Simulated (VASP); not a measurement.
All values below come from LDA (Ceperley-Alder, Perdew-Zunger), VASP's LDA PAW potentials (set 64) (plane waves; VASP).

Input for VASP

### INCAR
```
ALGO = All
EDIFF = 1E-6
ENCUT = 520
ISMEAR = 0
ISPIN = 2
ISYM = 0
LASPH = .True.
LCHARG = .False.
LMAXMIX = 4
LORBIT = 10
LREAL = .False.
LWAVE = .False.
MAGMOM = 0
NELM = 200
NUPDOWN = 0
PREC = Normal
SIGMA = 0.01
SYSTEM = Ba atom
```

**POSCAR**
```
Ba atom
1
   12.0000000000     0.0000000000     0.0000000000
    0.0000000000    12.5000000000     0.0000000000
    0.0000000000     0.0000000000    13.0000000000
Ba
1
Direct
  0.0000000000   0.0000000000   0.0000000000
```

File KPOINTS:
```
Regular mesh
0
gamma
 1 1 1
```

POTCAR, in this order: Ba_sv (LDA.64 set). Program: vasp_gam. Read from the step before: WAVECAR.

The resulting files:

OSZICAR:
```
       N       E                     dE             d eps       ncg     rms           ort
SDA:   1    -0.108459674503E-01   -0.10846E-01    0.00000E+00     9   0.242E-07   0.000E+00
CGA:   2    -0.108459781851E-01   -0.10735E-07   -0.98847E-08     9   0.148E-08   0.208E-08
   1 F= -.10845978E-01 E0= -.10845978E-01  d E =-.812486E-13  mag=    -0.0000
```

File OUTCAR:
```
------------------------ aborting loop because EDIFF is reached ----------------------------------------
  FORCE on cell =-STRESS in cart. coord.  units (eV):
  Direction    XX          YY          ZZ          XY          YZ          ZX
  --------------------------------------------------------------------------------------
  Total       -0.0580435     -0.0378099     -0.0236112      0.0000039     -0.0000012     -0.0000031
  in kB       -0.0476902     -0.0310657     -0.0193997      0.0000032     -0.0000010     -0.0000025
  external PRESSURE =      -0.0327185 kB  Pullay stress =       0.0000000 kB
  volume of cell :     1950.00
      direct lattice vectors                 reciprocal lattice vectors
    12.000000000  0.000000000  0.000000000     0.083333333  0.000000000  0.000000000
     0.000000000 12.500000000  0.000000000     0.000000000  0.080000000  0.000000000
     0.000000000  0.000000000 13.000000000     0.000000000  0.000000000  0.076923077
 POSITION                                       TOTAL-FORCE (eV/Angst)
 -----------------------------------------------------------------------------------
      0.00000      0.00000      0.00000        -0.000003      0.000001      0.000002
 -----------------------------------------------------------------------------------
    total drift:                               -0.000003      0.000001      0.000002
  FREE ENERGIE OF THE ION-ELECTRON SYSTEM (eV)
  ---------------------------------------------------
  free  energy   TOTEN  =        -0.0108459782 eV

  energy  without entropy=       -0.0108459782  energy(sigma->0) =       -0.01084598

 total charge

# of ion       s       p       d       tot
------------------------------------------
    1        2.181   5.551   0.000   7.732

 magnetization (x)

# of ion       s       p       d       tot
------------------------------------------
    1       -0.000   0.000   0.000  -0.000
```
(Selected blocks of OUTCAR.)

The atom is in its closed-shell 6s² singlet, the ground state of barium.

The cell is a free atom in a box.
